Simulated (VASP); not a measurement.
Level of theory: PBEsol GGA, VASP's PBE PAW potentials (set 64) (plane waves; VASP).

The input files of a VASP run:

**INCAR**
```
ALGO=Normal
EDIFF=1E-6
EDIFFG=-0.02
ENCUT=500
GGA=PS
IBRION=2
ISIF=3
ISMEAR=0
LASPH=.TRUE.
LCHARG=.FALSE.
LMAXMIX=4
LREAL=.FALSE.
LWAVE=.FALSE.
NELM=100
NSW=40
PREC=Accurate
PSTRESS=300
SIGMA=0.05
SYSTEM=RuSi
```

**KPOINTS**
```
Automatic mesh
0
Gamma
5 5 5
0 0 0
```

File POSCAR:
```
RuSi
1.0
  4.5358501303   0.0000000000   0.0000000000
  0.0000000000   4.5358501303   0.0000000000
  0.0000000000   0.0000000000   4.5358501303
Si Ru
4 4
Cart
  0.7190010395   1.5489240256   2.9869261047
  2.9869261047   0.7190010395   1.5489240256
  3.8168490908   3.8168490908   3.8168490908
  1.5489240256   2.9869261047   0.7190010395
  3.9086444514   2.8951307441   1.6407193862
  1.6407193862   3.9086444514   2.8951307441
  0.6272056789   0.6272056789   0.6272056789
  2.8951307441   1.6407193862   3.9086444514
```

POTCAR, in this order: Si Ru_pv (PBE.64 set). Program: vasp_std.

The resulting files:

OUTCAR:
```
 ion  position               nearest neighbor table
   1  0.159  0.341  0.659-   5 2.33   6 2.37   7 2.37   8 2.37   6 2.54   7 2.54   8 2.54   2 2.81
                             4 2.81   3 2.81   3 2.81   2 2.81   4 2.81
   2  0.659  0.159  0.341-   6 2.33   5 2.37   7 2.37   8 2.37   8 2.54   5 2.54   7 2.54   1 2.81
                             3 2.81   4 2.81   3 2.81   1 2.81   4 2.81
   3  0.841  0.841  0.841-   7 2.33   6 2.37   5 2.37   8 2.37   8 2.54   5 2.54   6 2.54   2 2.81
                             4 2.81   1 2.81   2 2.81   1 2.81   4 2.81
   4  0.341  0.659  0.159-   8 2.33   6 2.37   7 2.37   5 2.37   5 2.54   6 2.54   7 2.54   1 2.81
                             1 2.81   2 2.81   2 2.81   3 2.81   3 2.81
   5  0.862  0.638  0.362-   1 2.33   2 2.37   3 2.37   4 2.37   2 2.54   3 2.54   4 2.54   7 2.78
                             8 2.78   7 2.78   8 2.78   6 2.78   6 2.78
   6  0.362  0.862  0.638-   2 2.33   1 2.37   3 2.37   4 2.37   4 2.54   1 2.54   3 2.54   7 2.78
                             7 2.78   8 2.78   8 2.78   5 2.78   5 2.78
   7  0.138  0.138  0.138-   3 2.33   2 2.37   1 2.37   4 2.37   4 2.54   1 2.54   2 2.54   5 2.78
                             6 2.78   6 2.78   5 2.78   8 2.78   8 2.78
   8  0.638  0.362  0.862-   4 2.33   2 2.37   3 2.37   1 2.37   1 2.54   2 2.54   3 2.54   5 2.78
                             5 2.78   6 2.78   6 2.78   7 2.78   7 2.78
  LATTYP: Found a simple cubic cell.
 ALAT       =     4.5358501303
 Subroutine PRICEL returns:
 Original cell was already a primitive cell.
 Subroutine GETGRP returns: Found 12 space group operations
The static configuration has the point symmetry C_3 .
 The point group associated with its full space group is T   .
The dynamic configuration has the point symmetry C_3 .
 Subroutine INISYM returns: Found 12 space group operations
 Subroutine IBZKPT returns following result:
 Found     11 irreducible k-points:

 Following reciprocal coordinates:
            Coordinates               Weight
  0.000000  0.000000  0.000000      1.000000
  0.200000  0.000000  0.000000      6.000000
  0.400000  0.000000  0.000000      6.000000
  0.200000  0.200000  0.000000     12.000000
  0.400000  0.200000  0.000000     12.000000
 -0.200000  0.400000  0.000000     12.000000
  0.400000  0.400000  0.000000     12.000000
  0.200000  0.200000  0.200000      8.000000
  0.400000  0.200000  0.200000     24.000000
  0.400000  0.400000  0.200000     24.000000
  0.400000  0.400000  0.400000      8.000000
   k-points           NKPTS =     11   k-points in BZ     NKDIM =     11   number of bands    NBANDS=     43
   number of dos      NEDOS =    301   number of ions     NIONS =      8
   total plane-waves  NPLWV =  46656
   dimension x,y,z NGX =    36 NGY =   36 NGZ =   36
   dimension x,y,z NGXF=    72 NGYF=   72 NGZF=   72
   ions per type =               4   4
   PREC   = accura    normal or accurate (medium, high low for compatibility)
   ISTART =      0    job   : 0-new  1-cont  2-samecut
   ICHARG =      2    charge: 1-file 2-atom 10-const
   ISPIN  =      1    spin polarized calculation?
   LNONCOLLINEAR =      F non collinear calculations
   LSORBIT =      F    spin-orbit coupling
   INIWAV =      1    electr: 0-lowe 1-rand  2-diag
   ENCUT  =  500.0 eV  36.75 Ry    6.06 a.u.   8.27  8.27  8.27*2*pi/ulx,y,z
   NELM   =    100;   NELMIN=  2; NELMDL= -5     # of ELM steps
   EDIFF  = 0.1E-05   stopping-criterion for ELM
   LREAL  =      F    real-space projection
   NLSPLINE    = F    spline interpolate recip. space projectors
   LMAXMIX     =    4 max onsite mixed and CHGCAR
   VOSKOWN=      0    Vosko Wilk Nusair interpolation
   EDIFFG = -.2E-01   stopping-criterion for IOM
   NSW    =     40    number of steps for IOM
   NBLOCK =      1;   KBLOCK =     40    inner block; outer block
   IBRION =      2    ionic relax: 0-MD 1-quasi-New 2-CG
   NFREE  =      1    steps in history (QN), initial steepest desc. (CG)
   ISIF   =      3    stress and relaxation
   ISYM   =      2    0-nonsym 1-usesym 2-fastsym
   TEIN   =    0.0    initial temperature
   TEBEG  =    0.0;   TEEND  =   0.0 temperature during run
   SMASS  =  -3.00    Nose mass-parameter (am)
   PSTRESS=  300.0 pullay stress
   NELECT =      72.0000    total number of electrons
   EFERMI =   0.00;   METHOD = LEGACY
...
```

File OSZICAR:
```
       N       E                     dE             d eps       ncg     rms          rms(c)
DAV:   1     0.749323908152E+03    0.74932E+03   -0.40252E+04   954   0.169E+03
DAV:   2    -0.360650925271E+02   -0.78539E+03   -0.76927E+03   992   0.505E+02
DAV:   3    -0.712692670582E+02   -0.35204E+02   -0.34594E+02  1123   0.999E+01
DAV:   4    -0.718732633493E+02   -0.60400E+00   -0.60250E+00  1116   0.125E+01
DAV:   5    -0.718844217288E+02   -0.11158E-01   -0.11153E-01  1235   0.167E+00    0.440E+01
DAV:   6    -0.689300126337E+02    0.29544E+01   -0.21072E+01  1088   0.271E+01    0.106E+01
DAV:   7    -0.685620697088E+02    0.36794E+00   -0.22709E+00  1069   0.870E+00    0.958E+00
DAV:   8    -0.684522326864E+02    0.10984E+00   -0.34069E-01  1052   0.328E+00    0.739E-01
DAV:   9    -0.684505211382E+02    0.17115E-02   -0.13523E-02  1166   0.590E-01    0.480E-01
DAV:  10    -0.684499752228E+02    0.54592E-03   -0.26319E-03  1084   0.326E-01    0.131E-01
DAV:  11    -0.684499432839E+02    0.31939E-04   -0.25573E-04  1097   0.979E-02    0.609E-02
DAV:  12    -0.684499459192E+02   -0.26353E-05   -0.10703E-05  1060   0.198E-02    0.129E-02
DAV:  13    -0.684499432259E+02    0.26933E-05   -0.21953E-06   652   0.101E-02    0.436E-03
DAV:  14    -0.684499431390E+02    0.86933E-07   -0.30335E-07   563   0.330E-03
   1 F= -.50976167E+02 E0= -.50976162E+02  d E =-.509762E+02
```

### OUTCAR
```
------------------------ aborting loop because EDIFF is reached ----------------------------------------
  FORCE on cell =-STRESS in cart. coord.  units (eV):
  Direction    XX          YY          ZZ          XY          YZ          ZX
  --------------------------------------------------------------------------------------
  Total       17.6197463     17.6197463     17.6197463     -0.0000000      0.0000000     -0.0000000
  in kB      302.5061044    302.5061044    302.5061044     -0.0000000      0.0000000     -0.0000000
  external PRESSURE =       2.5061044 kB  Pullay stress =     300.0000000 kB
  volume of cell :       93.32
      direct lattice vectors                 reciprocal lattice vectors
     4.535850130  0.000000000  0.000000000     0.220465838  0.000000000  0.000000000
     0.000000000  4.535850130  0.000000000     0.000000000  0.220465838  0.000000000
     0.000000000  0.000000000  4.535850130     0.000000000  0.000000000  0.220465838
 POSITION                                       TOTAL-FORCE (eV/Angst)
 -----------------------------------------------------------------------------------
      0.71900      1.54892      2.98693         0.008530     -0.008530      0.008530
      2.98693      0.71900      1.54892         0.008530      0.008530     -0.008530
      3.81685      3.81685      3.81685        -0.008530     -0.008530     -0.008530
      1.54892      2.98693      0.71900        -0.008530      0.008530      0.008530
      3.90864      2.89513      1.64072        -0.006941      0.006941     -0.006941
      1.64072      3.90864      2.89513        -0.006941     -0.006941      0.006941
      0.62721      0.62721      0.62721         0.006941      0.006941      0.006941
      2.89513      1.64072      3.90864         0.006941     -0.006941     -0.006941
 -----------------------------------------------------------------------------------
    total drift:                               -0.000000      0.000000     -0.000000
  FREE ENERGIE OF THE ION-ELECTRON SYSTEM (eV)
  ---------------------------------------------------
  free  energy   TOTEN  =       -68.4499431390 eV

  energy  without entropy=      -68.4499330982  energy(sigma->0) =      -68.44993812
  enthalpy is  TOTEN    =       -50.9761672266 eV   P V=       17.4737759124

 reached required accuracy - stopping structural energy minimisation
```
(Selected blocks of OUTCAR.)

The compound is RuSi in the B20 structure. It was relaxed first under an external pressure of 30 GPa.
